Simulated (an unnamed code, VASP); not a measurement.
# AlN: VASP beside the unnamed code, part 2 of 2

Wanted: the spread between two codes on one cell, functional and k mesh. The cell is taken from a series of runs on this material, whose earlier steps may have relaxed, scaled, displaced or heated it; both programs get it as it stands.

VASP 6.6.1 and the unnamed code.

So far: Set-up; VASP: relaxation of cell and atoms, PBEsol.

## Step 3: unnamed code: relaxation of cell and atoms, PBEsol

Level of this step: the unnamed code beside VASP: Kohn-Sham DFT, plane waves, PBEsol (unnamed code).

The unnamed code runs on its PAW soft_1 files.

The same cell, functional, mesh and smearing now go to the unnamed code.

Contents of input.yaml:

```yaml
crystal:
  lattice:
    - [6.224, 0.0, 0.0]
    - [-3.112, 5.39014211, 0.0]
    - [0.0, 0.0, 4.982]
  atoms:
    - { symbol: Al, position: [0.16666667, 0.33333333, 0.0] }
    - { symbol: Al, position: [0.33333333, 0.16666667, 0.5] }
    - { symbol: Al, position: [0.16666667, 0.83333333, 0.0] }
    - { symbol: Al, position: [0.33333333, 0.66666667, 0.5] }
    - { symbol: Al, position: [0.66666667, 0.33333333, 0.0] }
    - { symbol: Al, position: [0.83333333, 0.16666667, 0.5] }
    - { symbol: Al, position: [0.66666667, 0.83333333, 0.0] }
    - { symbol: Al, position: [0.83333333, 0.66666667, 0.5] }
    - { symbol: "N", position: [0.33333333, 0.16666667, 0.11993799] }
    - { symbol: "N", position: [0.16666667, 0.33333333, 0.61993799] }
    - { symbol: "N", position: [0.33333333, 0.66666667, 0.11993799] }
    - { symbol: "N", position: [0.16666667, 0.83333333, 0.61993799] }
    - { symbol: "N", position: [0.83333333, 0.16666667, 0.11993799] }
    - { symbol: "N", position: [0.66666667, 0.33333333, 0.61993799] }
    - { symbol: "N", position: [0.83333333, 0.66666667, 0.11993799] }
    - { symbol: "N", position: [0.66666667, 0.83333333, 0.61993799] }
kpoints:
  mp_grid: { grid: [5, 5, 5] }
scf:
  occupations: { method: fermi_dirac, width: 0.02 }
hamiltonian:
  xc: pbesol
  pseudopotentials: { kind: paw, paw: { folder: soft_1 }, xc_functional: pbe }
basis:
  ecutwfc: 600
output:
  forces: true
  stress: true
  write_density: true
  write_potential: true
  elf: true
  volumetric_format: npy
relax:
  f_tol: 0.005
  max_steps: 70
  cell: { stress_tol: 0.02, p_target: 0 }
```

On the command line:

```bash
$ dft run input.yaml --threads 4 --pin off --max-ram 10240MiB --backend cpu --events-out ev --progress --plain --runs-dir out
```

Numbers of over 12 decimals in the logs are rounded to 6 here.

The log of the run:

```text
Engine: dft, aarch64-unknown-linux-gnu
Pseudopotentials: kind: paw
Pseudopotential: Al, paw, valence charge 3, recommended cutoff 420 eV (normal), soft_1/Al.paw
Pseudopotential: N, paw, valence charge 5, recommended cutoff 420 eV (normal), soft_1/N.paw
Functional definition: PBEsol
  exchange = pbesol_x
  correlation = pbesol_c
Crystal: 16 atoms, lattice volume = 167.137 Å³
Basis set: ecut = 600 eV, 5611 PW (Γ), exchange–correlation on 100×100×80 points (8 copies of the dense FFT grid, shifted against one another)
Bands: 48, of which v1, the nominal top of the filled ones, is band 32 counted from 1 (31 counted from 0)
Symmetry: 48 space group operations
Space group: P63mc (ITA 186), of the structure as read, at distance tolerance 5.5e-5 Å
k-points: 15 of 125 (time reversal used)
Non-local potential: Al, projectors of the file, l = 0: 2, l = 1: 2, l = 2: 1
Non-local potential: N, projectors of the file, l = 0: 2, l = 1: 2, l = 2: 1
PAW form: soft (Blöchl's): semilocal exchange-correlation on the pseudo side does not see the compensation charge
PAW frozen core: Al, regenerated for the run's functional, and the local potential with it (the file was generated under x = pbe(κ = 0.804, μ = 0.219515), c = pbe(β = 0.066725))
PAW frozen core: N, regenerated for the run's functional, and the local potential with it (the file was generated under x = pbe(κ = 0.804, μ = 0.219515), c = pbe(β = 0.066725))
PAW one-centre angular grid: Al, 110 points (default); XC on 64 Gauss nodes
PAW one-centre angular grid: N, 110 points (default); XC on 64 Gauss nodes
Initial density: superposition of atomic densities (chi_scale 0.1, normalization cell, long waves kept (reshape's long-wave potential 0.00 eV rms))
Initial wavefunctions: pseudopotential atomic-orbital guess
Functional: x = pbesol(κ = 0.804, μ = 0.123457), c = pbesol(β = 0.046)
SCF iter   1: F=—  HF=-7258.593737 eV  |F-HF|=—  |Δ(HF+E_count)|=         —  Δρ=1.31e-1  dr2=3.51e1  ethr=3.10e-3  ⟨swp⟩=6.4  Hψ=3067  notcnv=0  defer=30
preconditioner: auto → Resta (q_TF=auto, 2.325 Å⁻¹)  ε∞=3.6  [insulator: Δε(μ)=5.418 eV  Ē_g=14.147 eV  σ=0.020 eV  W_gap=1.00  n_scr=26 (ndim 8)  ℏωp=23.0 eV  f_vac=0.000  D(μ)=0.00/eV (n_scr^D=0)  ε∞_Penn≈3.6]
SCF iter   2: F=—  HF=-7248.281095 eV  |F-HF|=—  |Δ(HF+E_count)|=    1.03e1  Δρ=4.50e-2  dr2=1.91e0  ethr=3.10e-3  ⟨swp⟩=3.5  Hψ=1734  notcnv=0  defer=136
SCF iter   3: F=—  HF=-7247.829925 eV  |F-HF|=—  |Δ(HF+E_count)|=   4.51e-1  Δρ=2.28e-2  dr2=5.27e-1  ethr=2.98e-3  ⟨swp⟩=1.0  Hψ=749  notcnv=0  defer=136
SCF iter   4: F=—  HF=-7247.718430 eV  |F-HF|=—  |Δ(HF+E_count)|=   1.11e-1  Δρ=1.51e-3  dr2=2.82e-3  ethr=8.24e-4  ⟨swp⟩=2.0  Hψ=686  notcnv=0  defer=136
SCF iter   5: F=—  HF=-7247.719621 eV  |F-HF|=—  |Δ(HF+E_count)|=   1.19e-3  Δρ=2.67e-4  dr2=1.15e-4  ethr=4.41e-6  ⟨swp⟩=2.2  Hψ=1047  notcnv=0  defer=136
SCF iter   6: F=—  HF=-7247.719628 eV  |F-HF|=—  |Δ(HF+E_count)|=   7.30e-6  Δρ=3.69e-5  dr2=2.21e-6  ethr=1.80e-7  ⟨swp⟩=2.1  Hψ=1041  notcnv=0  defer=136
SCF iter   7: F=—  HF=-7247.719566 eV  |F-HF|=—  |Δ(HF+E_count)|=   6.20e-5  Δρ=3.64e-6  dr2=1.52e-8  ethr=1.56e-10  ⟨swp⟩=8.0  Hψ=4120  notcnv=0
SCF iter   8: F=-7247.719566 eV  HF=-7247.719566 eV  |F-HF|=9.82e-11  |Δ(HF+E_count)|=   4.28e-9  Δρ=4.52e-7  dr2=2.32e-10  ethr=2.38e-11  ⟨swp⟩=4.0  Hψ=3163  notcnv=0
SCF 1 converged in 8 iterations: F = -7247.719566 eV  dr2 = 2.32e-10
  greatest PAW one-centre occupation: 0.787 electrons in one spin orbital (limit 2), on the N atom at site 15 (counted from 0), in its partial waves of l = 0
relax step   1: F+E_penalty+E_count = -7247.71956615 eV  Δ(F+E_penalty+E_count) = +0.000e0 eV  max|allowed force component| = 1.204e-1 eV/Å  Δτ_max = 0.0000 Å  P = +0.291 GPa  Ω = 167.137 Å³  (8 SCF iters, dr2 threshold 1.00e-7 eV, accepted)
[...]
relax step   4: F+E_penalty+E_count = -7247.72419939 eV  Δ(F+E_penalty+E_count) = -8.516e-5 eV  max|allowed force component| = 2.289e-4 eV/Å  Δτ_max = 0.0000 Å  P = +0.003 GPa  Ω = 167.343 Å³  energy of the carried Pulay correction = -1.382e-5 eV  (4 SCF iters, dr2 threshold 1.27e-7 eV, accepted)
[...]
relax step   5: F+E_penalty+E_count = -7247.72421564 eV  Δ(F+E_penalty+E_count) = -1.625e-5 eV  max|allowed force component| = 2.357e-4 eV/Å  Δτ_max = 0.0000 Å  P = +0.003 GPa  Ω = 167.343 Å³  stress off target by 5.28e-3 GPa  SCF on the basis re-selected at this cell (its energy is not comparable with the rows above)  (6 SCF iters)
basis re-selected at this cell: Δ(F+E_penalty+E_count) = -1.625e-5 eV, ΔP = +0.000 GPa vs the last step (what re-selecting the basis moved, of the pressure what is left beyond the Pulay correction that the steps carried, after the strain that the cell walked since its last selection, with what the two solves' SCF thresholds leave and, on support functions, any second-order correction that the steps lacked; it is no m [...]
SCF converged after 6 iterations
Free energy (F): -7247.724216 eV
Harris-Foulkes:  -7247.724216 eV  (|F-HF|=9.09e-13)
Internal energy: -7247.724216 eV  (E = F + TS)
E sigma→0 (E₀):  -7247.724216 eV
Fermi energy:    9.087487 eV
--- Per-component energies (eV) ---
  E_band       = 113.886443
  E_kinetic    = 1247.611214
  E_local      = -1675.820538  (includes V_loc(G=0)·N_el)
  E_nonlocal   = 359.039343
  E_hartree    = 614.011581
  E_xc         = -783.865750
  E_vxc        = -851.933953  (∫ρ·V_xc dr)
  E_paw        = -4643.016786  (= ΣΔE_a)
  E_vpaw       = -193.032880  (= ΣTr[D̂ρ^β])
  E_aug_tail   = 0.000097  (compensation charges beyond the density's cutoff)
  E_ewald      = -2366.061281
  E_core_change = 0.377903  (= ΣΔE_core)
  E_smearing   = -0.000000  (= −TS)
  E_closure    = 0.000000  (closes the sum)
  Σ components = -7247.724216   (vs F -7247.724216, Δ=0.00e0)
--- Forces (eV/Å), atoms counted from 1 ---
  atom   1  Al     0.00000000    -0.00000000    -0.00023603
  atom   2  Al     0.00000000     0.00000000    -0.00023603
  atom   3  Al    -0.00000000    -0.00000000    -0.00023603
  atom   4  Al     0.00000000     0.00000000    -0.00023603
  atom   5  Al     0.00000000    -0.00000000    -0.00023603
  atom   6  Al     0.00000000     0.00000000    -0.00023603
  atom   7  Al     0.00000000    -0.00000000    -0.00023603
  atom   8  Al     0.00000000     0.00000000    -0.00023603
  atom   9  N     -0.00000000     0.00000000     0.00023529
  atom  10  N      0.00000000    -0.00000000     0.00023529
  atom  11  N     -0.00000000     0.00000000     0.00023529
  atom  12  N     -0.00000000    -0.00000000     0.00023529
  atom  13  N     -0.00000000     0.00000000     0.00023529
  atom  14  N      0.00000000    -0.00000000     0.00023529
  atom  15  N      0.00000000     0.00000000     0.00023529
  atom  16  N      0.00000000    -0.00000000     0.00023529
  max |Σ_I F_I| component: 5.91e-6 eV/Å
--- Stress (GPa, compression-positive) ---
        0.005280       0.000000       0.000000
        0.000000       0.005280      -0.000000
        0.000000      -0.000000      -0.002630
  P = ⅓ Tr σ = 0.0026 GPa (0.026 kbar)
--- Band table (eV; the first three rows and the last of 15) ---
  k-point 0: bands = [... 28 lower, 6.3342, 6.8120, 6.8120, 7.0357, 11.1333, 12.7068, 12.7068, 12.7068, ... 12 higher]
  k-point 1: bands = [... 28 lower, 6.2181, 6.2181, 6.7464, 6.7464, 11.8128, 12.1137, 12.1137, 12.1137, ... 12 higher]
  k-point 2: bands = [... 28 lower, 6.3760, 6.3760, 6.5777, 6.5777, 11.9177, 11.9177, 11.9177, 12.5663, ... 12 higher]
  k-point 14: bands = [... 28 lower, 6.1301, 6.1301, 6.2076, 6.2128, 13.3457, 13.3457, 13.4846, 13.5679, ... 12 higher]
--- Relaxed structure (4 steps of the walk, 4 accepted, 1 SCFs on fresh bases) ---
  F+E_penalty+E_count = -7247.72421564 eV   max|allowed force component| = 2.357e-4 eV/Å   (the final SCF, on the basis selected at the relaxed cell)
  cell:  # Å, volume = 167.3426 Å³
    - [6.226987, 0.0, 0]
    - [-3.113494, 5.392729, 0]
    - [0, 0, 4.983333]
  atoms:
    - { symbol: Al, position: [0.166667, 0.333333, 0.000959491] }
    - { symbol: Al, position: [0.333333, 0.166667, 0.500959] }
    - { symbol: Al, position: [0.166667, 0.833333, 0.000959491] }
    - { symbol: Al, position: [0.333333, 0.666667, 0.500959] }
    - { symbol: Al, position: [0.666667, 0.333333, 0.000959491] }
    - { symbol: Al, position: [0.833333, 0.166667, 0.500959] }
    - { symbol: Al, position: [0.666667, 0.833333, 0.000959491] }
    - { symbol: Al, position: [0.833333, 0.666667, 0.500959] }
    - { symbol: N, position: [0.333333, 0.166667, 0.118978] }
    - { symbol: N, position: [0.166667, 0.333333, 0.618978] }
    - { symbol: N, position: [0.333333, 0.666667, 0.118978] }
    - { symbol: N, position: [0.166667, 0.833333, 0.618978] }
    - { symbol: N, position: [0.833333, 0.166667, 0.118978] }
    - { symbol: N, position: [0.666667, 0.333333, 0.618978] }
    - { symbol: N, position: [0.833333, 0.666667, 0.118978] }
    - { symbol: N, position: [0.666667, 0.833333, 0.618978] }
```

Together with a second run for the bands and any earlier pass of the relaxation (not shown), it took 39 s on 4 threads of Arm Neoverse V1, shared host.

## Step 4: Differences

Known differences besides the potentials themselves: the unnamed code makes its cores anew for this functional, VASP keeps those of its PBE data sets; the unnamed code adds a Pulay correction to the stress that steers its cell, VASP none. Total energies have different zeros and are not compared.

Compared:

| quantity | unnamed code | VASP | difference |
| --- | --- | --- | --- |
| volume (Å³) | 167.34 | 167.28 | +0.04 % |
| edge a after relaxation, in the typed setting (Å) | 6.227 | 6.226 | +0.01 % |
| edge c after relaxation, in the typed setting (Å) | 4.983 | 4.983 | +0.01 % |

## Step 5: What came out

- difference in volume (relaxation of cell and atoms, PBEsol): 0.040 %

**Reading.** The difference in volume is 0.040 % (relaxation of cell and atoms, PBEsol), within the 1.2 % picked in this series as the mark of a large difference, as far as the stopping tolerances let one tell. How closely two codes agree says nothing of how well the functional describes the real material.

[Lines on the potential files, build, host, timing and source positions are cut from VASP's logs without a mark.]

[Logs are printed without paths, hosts, clocks, repeated set-up lines and the standing remarks that a program may print on its own settings, such as how far it seeks lower states.]

[Hosts, paths, dates, database ids (printed as entryN), source tags and the programs' standing remarks are cut or masked in the printed files.]

[VASP runs that did not converge can be left out without a line of their own.]
